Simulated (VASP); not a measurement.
```
CELL_PARAMETERS angstrom
      0.00000     2.21121     2.21121
      2.21121     0.00000     2.21121
      2.21121     2.21121     0.00000
ATOMIC_POSITIONS crystal
  Ta 0.00000 0.00000 0.00000
  C  0.50000 0.50000 0.50000
```

Level of theory: r2SCAN meta-GGA, VASP's PBE PAW potentials (set 64) (plane waves; VASP). Run with 520 eV cut-off, 14×14×14 Γ-centred mesh, first-order Methfessel-Paxton smearing of 0.10 eV, potentials Ta_pv C.

Q: Give the stress tensor in GPa (positive for a compressed cell).

A: 
```
11.06   0.00   0.00
 0.00  11.06   0.00
 0.00   0.00  11.06
```
The pressure is its mean diagonal, 11.06 GPa.

The compound is TaC in the rock salt structure. This cell is one point of a volume scan, at 0.97 of the reference volume. The electron count is odd and the run is not spin-polarised, which forces a metal.
